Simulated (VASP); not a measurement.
A run of VASP 6.6.1 is set up as follows.

Contents of INCAR:

```
PREC = Accurate ; ENCUT = 520
EDIFF = 1E-6 ; ISMEAR = 0
SIGMA = 0.05 ; LREAL = False
LASPH = True ; NELM = 100
ALGO = Normal ; ISIF = 2
LWAVE = False ; LCHARG = True
GGA = PE ; LVHAR = True
KPAR = 2
```

The input KPOINTS:

```
Automatic mesh
0
Gamma
  6 4 3
```

File POSCAR:

```
AlGaP2
1.0
    3.8624266839      0.0000000000      0.0000000000
    0.0000000000      5.4622962000      0.0000000000
    0.0000000000      0.0000000000      7.7248922850
Al P Ga
2 4 2
Direct
    0.0000000000      0.0000000000      0.0000000000
    0.5000000000      0.5000000000      0.2510744826
    0.0000000000      0.2500000000      0.2510744826
    0.5000000000      0.7500000000      0.0000000000
    0.0000000000      0.2500000000      0.7510744826
    0.5000000000      0.7500000000      0.5021489652
    0.0000000000      0.0000000000      0.5021489652
    0.5000000000      0.5000000000      0.7510744826
```

Potentials or basis: VASP PAW PBE potentials, release 64 (Al, P, Ga_d).

Run with:

```sh
$ cat potpaw_PBE.64/Al/POTCAR potpaw_PBE.64/P/POTCAR potpaw_PBE.64/Ga_d/POTCAR > POTCAR
$ mpirun -np 2 vasp_std > vasp.out
```

(1) What does it give for the pressure?

(2) Predict the largest force.

(3) What does it give for the band gap on the k mesh?

Answers

(1) 2.0 GPa.

(2) 0.140 eV/Å.

(3) 1.59 eV, direct.

The VASP run behind this (8 atoms in its input) needed 68 s on 2 MPI ranks of Intel Xeon Platinum 8259CL (Skylake/Cascade Lake). The host was shared with other jobs, which can slow a run.
